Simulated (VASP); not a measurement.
## PbSe in VASP 6.6.1, single-point calculation

INCAR

```
LCHARG = .FALSE.
EDIFF = 1E-7
ISMEAR = -1
ISYM = 3
GGA = PE
SIGMA = 0.02
NBANDS = 12
LASPH = .TRUE.
PREC = Accurate
IBRION = -1
ENCUT = 520
LWAVE = .FALSE.
NSW = 0
LREAL = .FALSE.
NELM = 120
ISIF = 2
```

KPOINTS

```
KPOINTS created by Atomic Simulation Environment
0
Gamma
8 8 8
0 0 0
```

POSCAR

```
Pb Se
 1.0000000000000000
    -0.1269118881000000    3.0544513979999999    3.0544513979999999
     3.0544513979999999   -0.1269118881000000    3.0544513979999999
     3.0544513979999999    3.0544513979999999   -0.1269118881000000
 Pb  Se
   1   1
Cartesian
  0.0000000000000000  0.0000000000000000  0.0000000000000000
  2.9909954539499997  2.9909954539499997  2.9909954539499992
```

The recommended PBE PAW datasets give the neutral cell 20 valence electrons.

Command

```
mpirun -np 1 vasp_std
```

Predict the outcome of this run.

VASP stopped with an error.

OSZICAR

```
N       E                     dE             d eps       ncg     rms          rms(c)
DAV:   1     0.161352258820E+03    0.16135E+03   -0.96865E+03  1564   0.166E+03
DAV:   2     0.746797446545E+01   -0.15388E+03   -0.15171E+03  1616   0.387E+02
DAV:   3    -0.797908388926E+01   -0.15447E+02   -0.15139E+02  1980   0.126E+02
DAV:   4    -0.849787109550E+01   -0.51879E+00   -0.51830E+00  1792   0.256E+01
DAV:   5    -0.851609718821E+01   -0.18226E-01   -0.18219E-01  2216   0.461E+00
```

Standard output (part)

```
POSCAR found type information on POSCAR PbSe
 POSCAR found :  2 types and       2 ions
 LDA part: xc-table for (Slater+PW92), standard interpolation
 POSCAR, INCAR and KPOINTS ok, starting setup
 WAVECAR not read
 entering main loop
|                     _     ____    _    _    _____     _                     |
|                    | |   | |_) | | |  | | | |  __    | |                    |
|                    |_|   |  _ <  | |  | | | | |_ |   |_|                    |
|                     _    | |_) | | |__| | | |__| |    _                     |
|     internal error in CHECK_FULL_KPOINTS: KPOINTS_FULL not properly         |
|     initialised                                                             |
|     If you are not a developer, you should not encounter this problem.      |
|     Please submit a bug report.                                             |
```

Cost: the VASP run behind this (2 atoms in its input) lasted 14 s of wall time on one MPI rank of Intel Xeon Platinum 8488C. The host was shared with other jobs.
